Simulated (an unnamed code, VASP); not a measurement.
## Be2CdS2 in VASP and in the unnamed code

```xyz
5
Lattice="4.8449 0.0000 0.0000 -2.4224 4.1958 0.0000 0.0000 0.0000 4.6730" Properties=species:S:1:pos:R:3 pbc="T T T"
Be    0.0000    2.7972    0.0000
Be    2.4224    1.3986    0.0000
Cd    0.0000    0.0000    0.0000
S     0.0000    2.7972    2.3365
S     2.4224    1.3986    2.3365
```

Alike in both runs: task relaxation of cell and atoms; functional PBE; k mesh 6 × 6 × 4; occupations gaussian, width 0.1 eV; no spin polarisation.

|  | VASP | unnamed code |
| --- | --- | --- |
| version | VASP 6.6.1 | unnamed code |
| potentials or method | VASP PAW PBE potentials, release 64 (Be, Cd, S) | scalar-relativistic, plane waves, PAW |
| plane-wave cutoff (eV) | 600 | 420 |
| valence electrons in the cell | 28 | 36 |

The unnamed code gave:

```
relaxed volume (Å³/atom)                                     : 15.78
relaxed cell length with the largest relative difference (Å) : 4.520
energy change over the relaxation (meV/atom)                 : -93
```

Which values does VASP return?

Relaxed volume (Å³/atom): 31.54; relaxed cell length with the largest relative difference (Å): 7.020; energy change over the relaxation (meV/atom): -530.

One of these differences is far larger than is usual between the two programs; its cause wasn't traced. The two sets of potentials don't hold the same shells in valence.

Caveats: the volume moved by over 15 % (VASP). A k mesh can miss the band edges.

Cost of the runs:

- unnamed code: 34 s of wall time on 1 thread of an AMD EPYC (Zen 3), started by `dft run input.yaml --threads 1 --pin off --max-ram 2560MiB --backend cpu --events-out ev --progress --plain --runs-dir out`.

Each time is that of a single run on a shared host, so it is rough. The unnamed code's time covers its whole relaxation, of 5 steps. The unnamed code was a development build.
